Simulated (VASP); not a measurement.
Here is the system:

```yaml
crystal:
  lattice:
    - [5.07577, 0.00000, 0.00000]
    - [0.00000, 3.09109, 0.00000]
    - [0.00000, 0.00000, 25.76187]
  atoms:
    - { symbol: Si, position: [0.02286, 0.00000, 0.66346] }
    - { symbol: Si, position: [0.49032, 0.50000, 0.64152] }
    - { symbol: Si, position: [0.00447, 0.50000, 0.56857] }
    - { symbol: Si, position: [0.50003, 0.00000, 0.53506] }
    - { symbol: Si, position: [0.00003, 0.00000, 0.46494] }
    - { symbol: Si, position: [0.50447, 0.50000, 0.43143] }
    - { symbol: Si, position: [0.99032, 0.50000, 0.35848] }
    - { symbol: Si, position: [0.52286, 0.00000, 0.33654] }
    - { symbol: C, position: [0.36375, 0.00000, 0.66993] }
    - { symbol: C, position: [0.86411, 0.50000, 0.64016] }
    - { symbol: C, position: [0.37812, 0.50000, 0.56921] }
    - { symbol: C, position: [0.87634, 0.00000, 0.53499] }
    - { symbol: C, position: [0.37634, 0.00000, 0.46501] }
    - { symbol: C, position: [0.87812, 0.50000, 0.43079] }
    - { symbol: C, position: [0.36411, 0.50000, 0.35984] }
    - { symbol: C, position: [0.86375, 0.00000, 0.33007] }
```

Calculation: PBE GGA, VASP's PBE PAW potentials (set 64) (plane waves; VASP 6.6.1). Settings: PREC = Normal, 450 eV cut-off, 4×7×1 Γ-centred mesh, Gaussian smearing of 0.050 eV, potentials Si C.

Predict the energy per atom (σ→0).

| Property | Result |
|---|---|
| energy per atom (σ→0) | -7.241 eV/atom |

Only differences to runs with the same potentials and settings are physical.

The cell is a thin slab with vacuum, built from SiC (wurtzite, the rare 2H polytype): (100) face.
